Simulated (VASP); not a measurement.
Method: LDA (Ceperley-Alder, Perdew-Zunger), VASP's LDA PAW potentials (set 64) (plane waves; VASP 6.6.1).

VASP ran on this input.

**KPOINTS**
```
Automatic mesh
0
Gamma
14 14 14
0 0 0
```

**INCAR**
```
ALGO = Normal
EDIFF = 1E-6
EDIFFG = -0.02
ENCUT = 500
IBRION = 2
ISIF = 3
ISMEAR = 1
LASPH = .TRUE.
LCHARG = .FALSE.
LMAXMIX = 4
LREAL = .FALSE.
LWAVE = .FALSE.
NELM = 100
NSW = 40
PREC = Accurate
PSTRESS = 200
SIGMA = 0.1
SYSTEM = Pb
```

POSCAR:
```
Pb
1
   -0.0000000000     2.2655839222     2.2655839222
    2.2655839222    -0.0000000000     2.2655839222
    2.2655839222     2.2655839222    -0.0000000000
Pb
1
Direct
  0.0000000000   0.0000000000   0.0000000000
```

POTCAR, in this order: Pb_d (LDA.64 set). Program: vasp_std.

The resulting files:

OSZICAR:
```
       N       E                     dE             d eps       ncg     rms          rms(c)
DAV:   1     0.997432879295E+02    0.99743E+02   -0.74633E+03  2316   0.159E+03
DAV:   2     0.117434278751E+00   -0.99626E+02   -0.97287E+02  2363   0.329E+02
DAV:   3    -0.389874330923E+01   -0.40162E+01   -0.39748E+01  2758   0.788E+01
DAV:   4    -0.397833111801E+01   -0.79588E-01   -0.79560E-01  2758   0.112E+01
DAV:   5    -0.398161488576E+01   -0.32838E-02   -0.32837E-02  2908   0.211E+00    0.933E-01
DAV:   6    -0.395841423248E+01    0.23201E-01   -0.24487E-02  2784   0.350E+00    0.441E-01
DAV:   7    -0.395052201629E+01    0.78922E-02   -0.10793E-02  3111   0.213E+00    0.893E-02
DAV:   8    -0.394984190931E+01    0.68011E-03   -0.50488E-04  3182   0.467E-01    0.766E-03
DAV:   9    -0.394983947770E+01    0.24316E-05   -0.10041E-05  2788   0.666E-02    0.476E-03
DAV:  10    -0.394983945715E+01    0.20551E-07   -0.25678E-07  1525   0.734E-03
   1 F= -.10465531E+01 E0= -.10463741E+01  d E =-.104655E+01
       N       E                     dE             d eps       ncg     rms          rms(c)
DAV:   1    -0.399170871720E+01   -0.41869E-01   -0.43710E-01  2702   0.162E+01    0.641E-01
DAV:   2    -0.397869263197E+01    0.13016E-01   -0.25561E-02  2669   0.388E+00    0.223E-01
DAV:   3    -0.397686824268E+01    0.18244E-02   -0.70731E-03  3051   0.196E+00    0.179E-02
DAV:   4    -0.397686804912E+01    0.19356E-06   -0.98915E-05  2428   0.119E-01    0.104E-02
DAV:   5    -0.397687376208E+01   -0.57130E-05   -0.44367E-05  2411   0.632E-02    0.502E-03
DAV:   6    -0.397687258642E+01    0.11757E-05   -0.24176E-06  2649   0.315E-02    0.919E-04
DAV:   7    -0.397687252365E+01    0.62765E-07   -0.28406E-07  1293   0.545E-03
   2 F= -.10462618E+01 E0= -.10460543E+01  d E =0.291355E-03
       N       E                     dE             d eps       ncg     rms          rms(c)
DAV:   1    -0.396566852222E+01    0.11204E-01   -0.19129E-01  2702   0.105E+01    0.429E-01
DAV:   2    -0.395985126224E+01    0.58173E-02   -0.11374E-02  2657   0.263E+00    0.148E-01
DAV:   3    -0.395905246571E+01    0.79880E-03   -0.30713E-03  3046   0.131E+00    0.116E-02
DAV:   4    -0.395905275883E+01   -0.29313E-06   -0.43295E-05  2411   0.768E-02    0.675E-03
DAV:   5    -0.395905549569E+01   -0.27369E-05   -0.18145E-05  2390   0.388E-02    0.309E-03
DAV:   6    -0.395905511457E+01    0.38112E-06   -0.68872E-07  1579   0.169E-02
   3 F= -.10466504E+01 E0= -.10464619E+01  d E =-.972792E-04
```

File OUTCAR:
```
------------------------ aborting loop because EDIFF is reached ----------------------------------------
  FORCE on cell =-STRESS in cart. coord.  units (eV):
  Direction    XX          YY          ZZ          XY          YZ          ZX
  --------------------------------------------------------------------------------------
  Total        2.9112093      2.9112093      2.9112093      0.0000000     -0.0000000      0.0000000
  in kB      199.9179100    199.9179100    199.9179100      0.0000000     -0.0000000      0.0000000
  external PRESSURE =      -0.0820900 kB  Pullay stress =     200.0000000 kB
  volume of cell :       23.33
      direct lattice vectors                 reciprocal lattice vectors
     0.000000000  2.267953290  2.267953290    -0.220463094  0.220463094  0.220463094
     2.267953290 -0.000000000  2.267953290     0.220463094 -0.220463094  0.220463094
     2.267953290  2.267953290 -0.000000000     0.220463094  0.220463094 -0.220463094
 POSITION                                       TOTAL-FORCE (eV/Angst)
 -----------------------------------------------------------------------------------
      0.00000      0.00000     -0.00000         0.000000      0.000000     -0.000000
 -----------------------------------------------------------------------------------
    total drift:                                0.000000      0.000000      0.000000
  FREE ENERGIE OF THE ION-ELECTRON SYSTEM (eV)
  ---------------------------------------------------
  free  energy   TOTEN  =        -3.9590551146 eV

  energy  without entropy=       -3.9584895451  energy(sigma->0) =       -3.95886659
  enthalpy is  TOTEN    =        -1.0466503945 eV   P V=        2.9124047201

 reached required accuracy - stopping structural energy minimisation
```
(Selected blocks of OUTCAR.)

File CONTCAR:
```
Pb
   1.00000000000000
     0.0000000000000000    2.2679532902009818    2.2679532902009818
     2.2679532902009818   -0.0000000000000000    2.2679532902009818
     2.2679532902009818    2.2679532902009818   -0.0000000000000000
  Pb
     1
Direct
     0.0000000000000000    0.0000000000000000    0.0000000000000000
```

The compound is Pb in the fcc structure. This run relaxes it under an external pressure of 20 GPa. Symmetry was kept, so distortions that lower it aren't found.
